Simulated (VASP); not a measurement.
Output of a VASP run:

File OUTCAR:
```
 ion  position               nearest neighbor table
   1  0.749  0.251  0.235-  33 2.96  34 3.32  46 3.32  39 3.33  40 3.33  42 3.63
   2  0.000  0.500  0.229-  47 2.78  40 2.78  44 3.03  56 3.54  46 3.54  57 3.90
   3  0.000  0.249  0.488-  46 3.03  49 3.31  57 3.34  50 3.39  42 3.39  59 3.71
   4  0.251  0.251  0.235-  36 2.96  38 3.32  46 3.32  39 3.33  47 3.33  50 3.63
   5  0.749  0.749  0.235-  37 2.96  56 3.32  34 3.32  40 3.33  48 3.33  52 3.63
   6  0.000  1.000  0.236-  38 3.05  46 3.05  34 3.05  56 3.05  35 3.24  49 3.87
   7  0.500  0.248  0.485-  39 3.01  42 3.20  50 3.21  41 3.29  51 3.33  54 3.84
   8  0.752  0.500  0.485-  40 3.01  42 3.20  52 3.20  57 3.30  51 3.33  55 3.84
   9  0.000  0.751  0.488-  56 3.03  49 3.31  57 3.33  58 3.39  52 3.39  62 3.71
  10  0.749  0.251  0.741-  42 3.02  55 3.31  54 3.31  59 3.31  43 3.31  33 3.52
  11  0.000  0.500  0.742-  57 2.82  55 3.23  60 3.23  44 3.37  59 3.43  62 3.43
  12  0.000  0.248  0.988-  59 2.85  35 3.25  44 3.31  33 3.38  36 3.38  46 3.54
  13  0.251  0.749  0.235-  45 2.96  56 3.32  38 3.32  47 3.33  48 3.33  58 3.63
  14  0.500  0.000  0.229-  39 2.78  48 2.78  32 3.03  34 3.54  38 3.54  41 3.90
  15  0.248  0.500  0.485-  47 3.01  58 3.20  50 3.21  57 3.29  51 3.33  60 3.84
  16  0.500  0.752  0.485-  48 3.01  52 3.20  58 3.20  41 3.30  51 3.33  61 3.84
  17  0.751  1.000  0.488-  34 3.03  49 3.31  41 3.33  42 3.39  52 3.39  43 3.71
  18  0.251  0.251  0.741-  50 3.02  54 3.31  60 3.31  53 3.31  59 3.31  36 3.52
  19  0.500  0.500  0.723-  51 2.78  60 3.44  54 3.44  55 3.44  61 3.44
  20  0.749  0.749  0.741-  52 3.02  55 3.31  61 3.31  43 3.31  62 3.31  37 3.52
  21  0.000  0.000  0.737-  49 2.71  43 3.18  53 3.18  62 3.18  59 3.18  35 3.31
  22  0.500  0.232  0.989-  54 2.79  32 3.05  33 3.22  36 3.22  39 3.55
  23  0.768  0.500  0.989-  55 2.79  44 3.05  37 3.22  33 3.22  40 3.55
  24  0.000  0.752  0.988-  62 2.85  35 3.25  44 3.31  37 3.38  45 3.38  56 3.54
  25  0.249  1.000  0.488-  38 3.03  49 3.31  41 3.34  50 3.39  58 3.39  53 3.71
  26  0.251  0.749  0.741-  58 3.02  60 3.31  61 3.31  62 3.31  53 3.31  45 3.52
  27  0.500  0.000  0.742-  41 2.82  61 3.23  54 3.23  32 3.37  53 3.43  43 3.43
  28  0.232  0.500  0.989-  60 2.79  44 3.05  45 3.22  36 3.22  47 3.55
  29  0.500  0.768  0.989-  61 2.79  32 3.05  45 3.22  37 3.22  48 3.55
  30  0.752  0.000  0.988-  43 2.85  35 3.25  32 3.31  33 3.38  37 3.38  34 3.54
  31  0.248  0.000  0.988-  53 2.85  35 3.25  32 3.31  36 3.38  45 3.38  38 3.54
  32  0.500  0.000  0.999-  14 3.03  22 3.05  29 3.05  30 3.31  31 3.31  27 3.37
  33  0.744  0.256  0.009-   1 2.96  22 3.22  23 3.22  30 3.38  12 3.38  10 3.52
  34  0.769  0.000  0.257-  17 3.03   6 3.05   1 3.32   5 3.32  30 3.54  14 3.54
  35  0.000  0.000  0.989-   6 3.24  12 3.25  31 3.25  30 3.25  24 3.25  21 3.31
  36  0.256  0.256  0.009-   4 2.96  28 3.22  22 3.22  31 3.38  12 3.38  18 3.52
  37  0.744  0.744  0.009-   5 2.96  23 3.22  29 3.22  24 3.38  30 3.38  20 3.52
  38  0.231  0.000  0.257-  25 3.03   6 3.05   4 3.32  13 3.32  31 3.54  14 3.54
  39  0.500  0.210  0.258-  14 2.78   7 3.01   4 3.33   1 3.33  22 3.55
  40  0.791  0.500  0.258-   2 2.78   8 3.01   5 3.33   1 3.33  23 3.55
  41  0.500  0.000  0.527-  27 2.82   7 3.29  16 3.30  17 3.33  25 3.34  14 3.90
  42  0.743  0.257  0.511-  10 3.02   8 3.20   7 3.20   3 3.39  17 3.39   1 3.63
  43  0.760  1.000  0.771-  30 2.85  21 3.18  20 3.31  10 3.31  27 3.43  17 3.71
  44  0.000  0.500  0.999-   2 3.03  23 3.05  28 3.05  12 3.31  24 3.31  11 3.37
  45  0.256  0.744  0.009-  13 2.96  28 3.22  29 3.22  24 3.38  31 3.38  26 3.52
  46  1.000  0.231  0.257-   3 3.03   6 3.05   1 3.32   4 3.32  12 3.54   2 3.54
  47  0.209  0.500  0.258-   2 2.78  15 3.01  13 3.33   4 3.33  28 3.55
  48  0.500  0.791  0.258-  14 2.78  16 3.01  13 3.33   5 3.33  29 3.55
  49  0.000  0.000  0.530-  21 2.71   3 3.31  25 3.31  17 3.31   9 3.31   6 3.87
  50  0.257  0.257  0.511-  18 3.02  15 3.21   7 3.21   3 3.39  25 3.39   4 3.63
  51  0.500  0.500  0.511-  19 2.78  16 3.33   8 3.33   7 3.33  15 3.33
  52  0.743  0.743  0.511-  20 3.02  16 3.20   8 3.20  17 3.39   9 3.39   5 3.63
  53  0.240  0.000  0.771-  31 2.85  21 3.18  18 3.31  26 3.31  27 3.43  25 3.71
  54  0.500  0.244  0.777-  22 2.79  27 3.23  18 3.31  10 3.31  19 3.44   7 3.84
  55  0.757  0.500  0.777-  23 2.79  11 3.23  20 3.31  10 3.31  19 3.44   8 3.84
  56  1.000  0.769  0.257-   9 3.03   6 3.05   5 3.32  13 3.32  24 3.54   2 3.54
  57  0.000  0.500  0.527-  11 2.82  15 3.29   8 3.30   9 3.33   3 3.34   2 3.90
  58  0.257  0.743  0.511-  26 3.02  15 3.20  16 3.20   9 3.39  25 3.39  13 3.63
  59  1.000  0.240  0.771-  12 2.85  21 3.18  10 3.31  18 3.31  11 3.43   3 3.71
  60  0.244  0.500  0.777-  28 2.79  11 3.23  26 3.31  18 3.31  19 3.44  15 3.84
  61  0.500  0.757  0.777-  29 2.79  27 3.23  26 3.31  20 3.31  19 3.44  16 3.84
  62  0.000  0.760  0.771-  24 2.85  21 3.18  20 3.31  26 3.31  11 3.43   9 3.71
 Subroutine IBZKPT returns following result:
 Found      1 irreducible k-points:

 Following reciprocal coordinates:
            Coordinates               Weight
  0.000000  0.000000  0.000000      1.000000
   k-points           NKPTS =      1   k-points in BZ     NKDIM =      1   number of bands    NBANDS=    192
   number of dos      NEDOS =    301   number of ions     NIONS =     62
   total plane-waves  NPLWV = 262144
   dimension x,y,z NGX =    64 NGY =   64 NGZ =   64
   dimension x,y,z NGXF=   128 NGYF=  128 NGZF=  128
   ions per type =              31  31
   PREC   = normal    normal or accurate (medium, high low for compatibility)
   ISTART =      0    job   : 0-new  1-cont  2-samecut
   ICHARG =      2    charge: 1-file 2-atom 10-const
   ISPIN  =      2    spin polarized calculation?
   LNONCOLLINEAR =      F non collinear calculations
...
```

### OSZICAR
```
...
       N       E                     dE             d eps       ncg     rms          rms(c)
DAV:   1    -0.211033590849E+03   -0.86010E-03   -0.35370E-01   768   0.945E-01    0.364E-01
RMM:   2    -0.211035490357E+03   -0.18995E-02   -0.21956E-02   769   0.236E-01    0.103E-01
RMM:   3    -0.211035909729E+03   -0.41937E-03   -0.42205E-03   868   0.954E-02    0.943E-02
RMM:   4    -0.211035932820E+03   -0.23091E-04   -0.46884E-04   836   0.372E-02    0.574E-02
RMM:   5    -0.211035927265E+03    0.55550E-05   -0.12287E-04   796   0.197E-02    0.243E-02
RMM:   6    -0.211035930153E+03   -0.28884E-05   -0.36330E-05   525   0.105E-02
 110 F= -.21103593E+03 E0= -.21103591E+03  d E =-.319555E-02  mag=     2.0000
       N       E                     dE             d eps       ncg     rms          rms(c)
DAV:   1    -0.211034909943E+03    0.10173E-02   -0.30143E-01   800   0.872E-01    0.336E-01
RMM:   2    -0.211036536626E+03   -0.16267E-02   -0.18787E-02   769   0.218E-01    0.954E-02
RMM:   3    -0.211036897317E+03   -0.36069E-03   -0.36301E-03   868   0.882E-02    0.882E-02
RMM:   4    -0.211036916875E+03   -0.19558E-04   -0.40253E-04   835   0.344E-02    0.539E-02
RMM:   5    -0.211036912086E+03    0.47886E-05   -0.10672E-04   783   0.183E-02    0.228E-02
RMM:   6    -0.211036914563E+03   -0.24765E-05   -0.30612E-05   505   0.978E-03
 111 F= -.21103691E+03 E0= -.21103690E+03  d E =-.417996E-02  mag=     2.0000
       N       E                     dE             d eps       ncg     rms          rms(c)
DAV:   1    -0.211036899725E+03    0.12361E-04   -0.37482E-01   768   0.969E-01    0.315E-01
RMM:   2    -0.211038829609E+03   -0.19299E-02   -0.21596E-02   768   0.237E-01    0.863E-02
RMM:   3    -0.211039252764E+03   -0.42315E-03   -0.41057E-03   866   0.969E-02    0.961E-02
RMM:   4    -0.211039278442E+03   -0.25679E-04   -0.49622E-04   841   0.383E-02    0.595E-02
RMM:   5    -0.211039269300E+03    0.91421E-05   -0.11453E-04   768   0.195E-02    0.285E-02
RMM:   6    -0.211039271753E+03   -0.24529E-05   -0.38941E-05   566   0.110E-02
 112 F= -.21103927E+03 E0= -.21103925E+03  d E =-.235719E-02  mag=     2.0000
       N       E                     dE             d eps       ncg     rms          rms(c)
DAV:   1    -0.211036531084E+03    0.27382E-02   -0.65480E-01   768   0.128E+00    0.418E-01
RMM:   2    -0.211039899473E+03   -0.33684E-02   -0.37769E-02   768   0.313E-01    0.114E-01
RMM:   3    -0.211040640957E+03   -0.74148E-03   -0.71849E-03   866   0.128E-01    0.126E-01
RMM:   4    -0.211040686730E+03   -0.45773E-04   -0.86808E-04   842   0.506E-02    0.782E-02
RMM:   5    -0.211040671646E+03    0.15084E-04   -0.20232E-04   792   0.258E-02    0.380E-02
RMM:   6    -0.211040675955E+03   -0.43094E-05   -0.68581E-05   697   0.145E-02
 113 F= -.21104068E+03 E0= -.21104065E+03  d E =-.376139E-02  mag=     2.0000
       N       E                     dE             d eps       ncg     rms          rms(c)
DAV:   1    -0.211040480833E+03    0.19081E-03   -0.48635E-01   800   0.110E+00    0.397E-01
RMM:   2    -0.211043028173E+03   -0.25473E-02   -0.29128E-02   768   0.273E-01    0.107E-01
RMM:   3    -0.211043574078E+03   -0.54590E-03   -0.54326E-03   868   0.111E-01    0.108E-01
RMM:   4    -0.211043604050E+03   -0.29972E-04   -0.63598E-04   839   0.435E-02    0.666E-02
RMM:   5    -0.211043593326E+03    0.10724E-04   -0.16071E-04   788   0.227E-02    0.301E-02
RMM:   6    -0.211043597198E+03   -0.38721E-05   -0.50101E-05   632   0.122E-02
 114 F= -.21104360E+03 E0= -.21104357E+03  d E =-.292124E-02  mag=     2.0000
```

File OUTCAR:
```
------------------------ aborting loop because EDIFF is reached ----------------------------------------
  FORCE on cell =-STRESS in cart. coord.  units (eV):
  Direction    XX          YY          ZZ          XY          YZ          ZX
  --------------------------------------------------------------------------------------
  Total       44.9183429     48.0564393     51.6427150      2.0886924      3.2092274      2.3826250
  in kB       31.8659400     34.0921663     36.6363395      1.4817587      2.2766879      1.6902802
  external PRESSURE =      34.1981486 kB  Pullay stress =       0.0000000 kB
  volume of cell :     2258.43
      direct lattice vectors                 reciprocal lattice vectors
    13.120061114  0.000000000  0.000000000     0.076219157  0.000000000  0.000000000
     0.000000000 13.120061114  0.000000000     0.000000000  0.076219157  0.000000000
     0.000000000  0.000000000 13.120061114     0.000000000  0.000000000  0.076219157
  FREE ENERGIE OF THE ION-ELECTRON SYSTEM (eV)
  ---------------------------------------------------
  free  energy   TOTEN  =      -211.0435971980 eV

  energy  without entropy=     -211.0435417909  energy(sigma->0) =     -211.04356949

 total charge

# of ion       s       p       d       tot
------------------------------------------
    1        1.380   1.998   0.016   3.393
    2        1.393   1.978   0.021   3.393
    3        1.378   2.005   0.019   3.402
    4        1.378   2.000   0.016   3.394
    5        1.377   1.997   0.016   3.390
    6        1.379   2.013   0.020   3.412
    7        1.382   2.009   0.020   3.411
    8        1.386   2.000   0.020   3.405
    9        1.376   2.019   0.018   3.413
   10        1.371   2.015   0.014   3.401
   11        1.374   2.015   0.019   3.409
   12        1.369   2.030   0.016   3.415
   13        1.378   2.001   0.016   3.395
   14        1.392   1.980   0.021   3.394
   15        1.385   1.999   0.020   3.404
   16        1.384   2.005   0.021   3.409
   17        1.376   2.010   0.018   3.403
   18        1.373   2.011   0.014   3.398
   19        1.381   1.991   0.017   3.389
   20        1.370   2.015   0.015   3.399
   21        1.375   2.033   0.019   3.427
   22        1.377   2.004   0.015   3.397
   23        1.388   1.976   0.017   3.381
   24        1.372   2.030   0.020   3.421
   25        1.376   2.006   0.017   3.399
   26        1.372   2.017   0.015   3.404
   27        1.374   2.020   0.019   3.413
   28        1.377   2.005   0.016   3.398
   29        1.389   1.972   0.016   3.377
   30        1.371   2.028   0.019   3.418
   31        1.368   2.033   0.016   3.417
   32        1.790   1.097   0.108   2.995
   33        1.793   1.071   0.099   2.963
   34        1.793   1.101   0.103   2.996
   35        1.801   1.102   0.123   3.026
   36        1.788   1.049   0.092   2.929
   37        1.795   1.079   0.104   2.978
   38        1.790   1.101   0.101   2.993
   39        1.760   1.157   0.088   3.005
   40        1.780   1.122   0.093   2.995
   41        1.801   1.090   0.111   3.002
   42        1.792   1.056   0.097   2.946
   43        1.793   1.111   0.107   3.011
   44        1.793   1.076   0.111   2.980
   45        1.793   1.077   0.101   2.971
   46        1.790   1.102   0.101   2.992
   47        1.759   1.177   0.088   3.024
   48        1.782   1.105   0.091   2.978
...
```
(Selected blocks of OUTCAR.)

**POSCAR**
```
Pb31Te31
1
   13.1200611136     0.0000000000     0.0000000000
    0.0000000000    13.1200611136    -0.0000000000
   -0.0000000000    -0.0000000000    13.1200611136
Te Pb
31 31
Direct
  0.7489281708   0.2510840835   0.2347382995
  0.0000033619   0.4999964657   0.2292817808
  0.0000025919   0.2487898524   0.4877933300
  0.2510908857   0.2510836274   0.2347517382
  0.7489217028   0.7489238830   0.2347397994
  0.0000005483   0.9999944479   0.2355695134
  0.5000050388   0.2475865119   0.4845154401
  0.7524226977   0.4999916651   0.4845100557
  0.0000131299   0.7512076629   0.4877855165
  0.7493590128   0.2506463900   0.7409830164
  0.0000086743   0.5000046675   0.7418684089
  0.0000053168   0.2479764637   0.9878201213
  0.2510879643   0.7489182018   0.2347376550
  0.5000037851   0.0000087504   0.2292763990
  0.2475763119   0.4999975751   0.4845114318
  0.5000125263   0.7524112991   0.4845003532
  0.7512162408   0.9999949756   0.4877877152
  0.2506580256   0.2506472090   0.7409901094
  0.5000109658   0.5000062764   0.7226489194
  0.7493562995   0.7493485067   0.7409778498
  0.0000056403   0.0000028004   0.7367777971
  0.5000109426   0.2320493590   0.9891028519
  0.7679651285   0.5000024646   0.9891141289
  0.0000017691   0.7520290902   0.9878311153
  0.2487929338   0.9999932352   0.4877946160
  0.2506558714   0.7493452389   0.7409775508
  0.5000072729   0.0000005461   0.7418753850
  0.2320430609   0.5000029136   0.9891025668
  0.5000017476   0.7679632774   0.9891110245
  0.7520308873   0.0000078560   0.9878321040
  0.2479779461   0.0000059837   0.9878265158
  0.5000043192   0.0000070963   0.9986654369
  0.7435648266   0.2564460844   0.0088968142
  0.7687048484   0.0000278636   0.2572264627
  0.0000136126   0.0000290609   0.9889523048
  0.2564445993   0.2564386737   0.0089267258
  0.7435882094   0.7435512057   0.0088957972
  0.2312871794   0.0000102931   0.2572011115
  0.5000038902   0.2095005739   0.2584190976
  0.7905128713   0.5000360584   0.2584596360
  0.5000202390   0.0000183883   0.5266050426
  0.7425657062   0.2574451299   0.5109812181
  0.7596732402   0.9999913044   0.7706545547
  0.0000029326   0.5000008849   0.9986975287
  0.2564488047   0.7435461796   0.0089057073
  0.9999913853   0.2312845233   0.2571866007
  0.2094998469   0.5000120502   0.2584082031
  0.5000028808   0.7905172285   0.2584677362
  0.0000183600   0.0000173668   0.5304718793
  0.2571270394   0.2571286782   0.5109324210
  0.5000243605   0.5000261377   0.5106140205
  0.7425256054   0.7425451294   0.5109857841
  0.2403469434   0.0000085852   0.7706217891
  0.4999875698   0.2435114638   0.7768831571
  0.7565372779   0.5000098666   0.7768986209
  0.9999994515   0.7686977989   0.2572415563
  0.0000186781   0.5000191575   0.5266261093
  0.2574191005   0.7425810799   0.5109765987
  0.9999850190   0.2403590625   0.7705873909
  0.2435119819   0.5000178698   0.7768581457
  0.4999915144   0.7565313398   0.7769370843
  0.0000012545   0.7596625841   0.7706823556
```

Problem. Reconstruct the remaining input files.

Solution. One answer among several that fit: the input of the run itself, PBE GGA, plane waves, VASP's PBE PAW potentials (set 64).

### INCAR
```
SYSTEM = Pb31Te31
PREC = Normal
ENCUT = 400
EDIFF = 1E-5
NELM = 100
ALGO = Fast
LREAL = Auto
LASPH = .TRUE.
ISMEAR = 0
SIGMA = 0.05
GGA = PE
LMAXMIX = 4
LWAVE = .FALSE.
LCHARG = .FALSE.
NELMIN = 4
ISYM = 0
NELECT = 312.0
ISPIN = 2
NUPDOWN = 2
MAGMOM = 62*0.0323
LORBIT = 10
IBRION = 2
ISIF = 2
NSW = 120
EDIFFG = -0.03
```

File KPOINTS:
```
K-points
0
G
1 1 1
0 0 0
```

POTCAR, in this order: Te Pb (PBE.64 set). Program: vasp_gam.

The cell is charged, with a uniform compensating background. The supercell is sampled at Γ alone, which is coarse: total energies, pressure and levels can be off, energies of defects by several tenths of an eV.

The cell is a supercell with a defect, built from PbTe (rock salt): vac_Te-vac_Pb, charge -2.
